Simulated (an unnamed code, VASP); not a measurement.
# Cross-check of ZrS2 between VASP and the unnamed code, part 2 of 2

One calculation is typed for both programs; each brings its own data sets. How far apart do they land? The structure shown is the end of the unnamed-code relaxation below.

VASP 6.6.1 and the unnamed code.

So far. Step 3 (VASP: single point, PBE with D3(BJ), pair 1): The run ends at a pressure of 0.30 GPa, with forces up to 0.0099 eV/Å.

**6. VASP: single point, PBE with D3(BJ), pair 2 (continued)**

Level of this step: PBE with D3(BJ); plane waves and PAW (Zr_sv, S) (VASP).

Numbers of over 12 decimals in the logs are rounded to 6 here.

Parts of OUTCAR (step 6):

```text
 Edisp (eV)   -1.10085

  Total      -0.02603    -0.02603     0.19316     0.00000     0.00000     0.00000
  in kB      -0.64274    -0.64274     4.76923     0.00000     0.00000     0.00000
  external pressure =        1.16 kB  Pullay stress =        0.00 kB

 POSITION                                       TOTAL-FORCE (eV/Angst)
 -----------------------------------------------------------------------------------
      0.00000      0.00000      0.00000         0.000000      0.000000      0.000000
      1.81883      1.05010      4.20580         0.000000     -0.000000     -0.006752
      0.00000      2.10020      1.45668        -0.000000      0.000000      0.006752
 -----------------------------------------------------------------------------------
    total drift:                                0.000000      0.000000      0.000000

  FREE ENERGIE OF THE ION-ELECTRON SYSTEM (eV)
  ---------------------------------------------------
  free  energy   TOTEN  =       -22.4554697462 eV

  energy  without entropy=      -22.4554697454  energy(sigma->0) =      -22.45546975

[... 1 part as in an earlier step ...]

[... 2 further parts left out ...]
[key lines of the parts left out:]
E-fermi :   5.7416
```

The run ends at a pressure of 0.12 GPa, with forces up to 0.0068 eV/Å.

**7. Differences**

Both answers:

```
              quantity  unnamed  VASP  difference
        pressure (GPa)    0.16   0.12       +0.04
gap on the k mesh (eV)   0.644  0.649      -0.005
```

The largest component of a force difference here is 5 meV/Å. A gap on the mesh is an upper bound, since the band edges may lie between its points.

**8. The unnamed code: relaxation, PBE with D3(BJ)**

This run makes the geometry at which the two programs are then compared. The cell compared in this pair holds 66.06 Å³, against 64.89 Å³ for the pair before.

The structure compared here is the end of the unnamed-code relaxation.

Contents of input.yaml:

```yaml
crystal:
  lattice:
    - [3.6262267125, 0.0, 0.0]
    - [-1.8131133562, 3.1404044529, 0.0]
    - [0.0, 0.0, 5.7768768]
  atoms:
    - { symbol: Zr, position: [0.0, 0.0, 0.0] }
    - { symbol: S, position: [0.6666667, 0.3333333, 0.7446936] }
    - { symbol: S, position: [0.3333333, 0.6666667, 0.2553064] }
kpoints:
  mp_grid: { grid: [9, 9, 5] }
scf:
  occupations: { method: fermi_dirac, width: 0.02 }
hamiltonian:
  xc: pbe
  pseudopotentials: { kind: paw, paw: { folder: soft_1 } }
  dispersion: d3bj
basis:
  ecutwfc: 600
output:
  forces: true
  stress: true
relax:
  f_tol: 0.005
  max_steps: 70
  cell: { stress_tol: 0.02, p_target: 0, fix: [c, alpha, beta, gamma] }
```

Started as:

```console
> dft run input.yaml --threads 4 --pin off --max-ram 10240MiB --backend cpu --events-out ev --progress --plain --runs-dir out
```

Log:

```text
[...]
Crystal: 3 atoms, lattice volume = 65.786 Å³
Basis set: ecut = 600 eV, 2213 PW (Γ), exchange–correlation on 60×60×96 points (8 copies of the dense FFT grid, shifted against one another)
Bands: 16, of which v1, the nominal top of the filled ones, is band 12 counted from 1 (11 counted from 0)
Symmetry: 4 space group operations
k-points: 115 of 405
[...]
P = ⅓ Tr σ = -0.1444 GPa (-1.444 kbar)
--- Relaxed structure (3 steps of the walk, 2 accepted, 1 SCFs on fresh bases) ---
[...]
cell:  # Å, volume = 66.0636 Å³
    - [3.633870, -2.8928441891398177e-11, 0]
    - [-1.816935, 3.147024, 0]
    - [0, 0, 5.7768768]
  atoms:
    - { symbol: Zr, position: [0, 0, -1.0009580932363586e-19] }
    - { symbol: S, position: [0.666667, 0.333333, 0.746759] }
    - { symbol: S, position: [0.333333, 0.666667, 0.253241] }
[key lines of the parts left out:]
SCF converged after 9 iterations
Free energy (F): -5993.693197 eV
Fermi energy:    7.959313 eV
```

Together with a second run for the bands (not shown), it took 15 s on 4 threads of Arm Neoverse V1, shared host.

**9. VASP: single point, PBE with D3(BJ), pair 3**

The same cell, functional, mesh and smearing now go to VASP, with its own data sets.

Contents of INCAR:

```
SYSTEM = ZrS2
PREC = Accurate
ENCUT = 500
EDIFF = 1E-06
NELM = 120
ISMEAR = -1
SIGMA = 0.02
LREAL = .FALSE.
ALGO = Normal
GGA = PE
IVDW = 12
NBANDS = 18
LASPH = .TRUE.
LORBIT = 11
LWAVE = .FALSE.
LCHARG = .FALSE.
ISIF = 2
GGA_COMPAT = .FALSE.
EFERMI = MIDGAP
KPAR = 2
```

Contents of POSCAR:

```
ZrS2
1.0
    3.6338699108      0.0000000000      0.0000000000
   -1.8169349554      3.1470236568      0.0000000000
    0.0000000000      0.0000000000      5.7768768000
Zr S
1 2
Direct
    0.0000000000      0.0000000000      0.0000000000
    0.6666666698      0.3333333302      0.7467592688
    0.3333333302      0.6666666698      0.2532407312
```

Contents of KPOINTS:

```
Automatic mesh
0
Gamma
9 9 5
0 0 0
```

The projector-augmented-wave data sets are Zr_sv and S (PBE family, release 64).

Started as:

```console
> mpirun -np 2 vasp_std
```

Log:

```text
[... set-up lines as in an earlier step ...]
 entering main loop
       N       E                     dE             d eps       ncg     rms          rms(c)
DAV:   1     0.167518297776E+03    0.16752E+03   -0.11799E+04  1800   0.120E+03
DAV:   2    -0.138157075917E+02   -0.18133E+03   -0.17760E+03  2358   0.287E+02
DAV:   3    -0.232048217382E+02   -0.93891E+01   -0.93499E+01  2980   0.604E+01
DAV:   4    -0.234172279606E+02   -0.21241E+00   -0.21223E+00  2528   0.798E+00
[...]
DAV:  12    -0.213772580593E+02   -0.25664E-04   -0.79094E-05  2118   0.553E-02    0.386E-02
DAV:  13    -0.213772552650E+02    0.27943E-05   -0.64537E-06  2178   0.134E-02    0.153E-02
DAV:  14    -0.213772554024E+02   -0.13739E-06   -0.82642E-07  1540   0.521E-03
   1 F= -.22455757E+02 E0= -.22455757E+02  d E =-.102984E-09
```

OUTCAR, selected parts (step 9):

```text
 Edisp (eV)   -1.07850

  Total      -0.03012    -0.03012    -0.17306     0.00000     0.00000    -0.00000
  in kB      -0.73049    -0.73049    -4.19698     0.00000     0.00000    -0.00000
  external pressure =       -1.89 kB  Pullay stress =        0.00 kB

 POSITION                                       TOTAL-FORCE (eV/Angst)
 -----------------------------------------------------------------------------------
      0.00000      0.00000      0.00000        -0.000000      0.000000      0.000000
      1.81693      1.04901      4.31394         0.000000      0.000000     -0.006156
     -0.00000      2.09802      1.46294         0.000000      0.000000      0.006156
 -----------------------------------------------------------------------------------
    total drift:                               -0.000000     -0.000000     -0.000000

  FREE ENERGIE OF THE ION-ELECTRON SYSTEM (eV)
  ---------------------------------------------------
  free  energy   TOTEN  =       -22.4557573149 eV

  energy  without entropy=      -22.4557573148  energy(sigma->0) =      -22.45575731

[... 1 part as in an earlier step ...]

[... 2 further parts left out ...]
[key lines of the parts left out:]
E-fermi :   5.4719
```

The run ends at a pressure of -0.19 GPa, with forces up to 0.0062 eV/Å.

**10. Side by side**

The two programs side by side:

```
              quantity  unnamed  VASP  difference
        pressure (GPa)   -0.14  -0.19       +0.04
gap on the k mesh (eV)   0.748  0.751      -0.004
```

The largest component of a force difference here is 5 meV/Å. A gap on the mesh is an upper bound, since the band edges may lie between its points.

**11. What came out**

- difference in gap on the k mesh (single point, PBE with D3(BJ), pair 1): -0.0051 eV
- difference in gap on the k mesh (single point, PBE with D3(BJ), pair 2): -0.0049 eV
- difference in gap on the k mesh (single point, PBE with D3(BJ), pair 3): -0.0040 eV

What this shows: The difference in gap on the k mesh is -0.0051 eV (single point, PBE with D3(BJ), pair 1), within the 0.08 eV picked in this series as the mark of a large difference. 3 further pairs of this series are not shown here. Such differences can come from data sets, numerical settings and the points named under the comparisons, not from the functional's error against experiment.

[Lines on the potential files, build, host, timing and source positions are cut from VASP's logs without a mark.]

[Logs are printed without paths, hosts, clocks, repeated set-up lines and the standing remarks that a program may print on its own settings, such as how far it seeks lower states.]

[Hosts, paths, dates, database ids (printed as entryN), source tags and the programs' standing remarks are cut or masked in the printed files.]

[VASP runs that did not converge can be left out without a line of their own.]
